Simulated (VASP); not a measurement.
OSZICAR of a VASP run on TlBr (CsCl type):

OSZICAR:
```
       N       E                     dE             d eps       ncg     rms          rms(c)
DAV:   1     0.848208578764E+02    0.84821E+02   -0.84720E+03  1864   0.991E+02
DAV:   2    -0.248106732064E+01   -0.87302E+02   -0.84844E+02  2242   0.218E+02
DAV:   3    -0.582013017900E+01   -0.33391E+01   -0.33341E+01  1978   0.394E+01
DAV:   4    -0.583757008820E+01   -0.17440E-01   -0.17439E-01  2164   0.355E+00
DAV:   5    -0.583773088723E+01   -0.16080E-03   -0.16080E-03  2008   0.328E-01    0.262E+00
DAV:   6    -0.557088474513E+01    0.26685E+00   -0.46411E-01  2072   0.371E+00    0.153E+00
DAV:   7    -0.554264530668E+01    0.28239E-01   -0.15619E-01  1870   0.188E+00    0.845E-01
DAV:   8    -0.554348262374E+01   -0.83732E-03   -0.19202E-02  1948   0.100E+00    0.140E-01
DAV:   9    -0.554324078305E+01    0.24184E-03   -0.17686E-03  2074   0.240E-01    0.802E-02
DAV:  10    -0.554339930077E+01   -0.15852E-03   -0.39288E-04  1834   0.111E-01    0.239E-02
DAV:  11    -0.554339423573E+01    0.50650E-05   -0.50071E-05  2026   0.504E-02    0.561E-03
DAV:  12    -0.554339513731E+01   -0.90158E-06   -0.38758E-06  1940   0.128E-02
   1 F= -.55433951E+01 E0= -.55433951E+01  d E =-.675594E-11
```

### Question
Which electronic solver shows in the log?

### Answer
It is blocked Davidson (ALGO = Normal, or the opening steps of other solvers). The INCAR had ALGO = Normal.

### Question
Can the final energy be trusted as converged?

### Answer
The calculation finished and met its thresholds. It stopped with EDIFF = 1E-6, NELM = 100 (PBE GGA, plane waves, VASP's PBE PAW potentials (set 64)).

The compound is TlBr in the CsCl type structure. The cell was not relaxed at this level, atoms are displaced from their ideal sites.
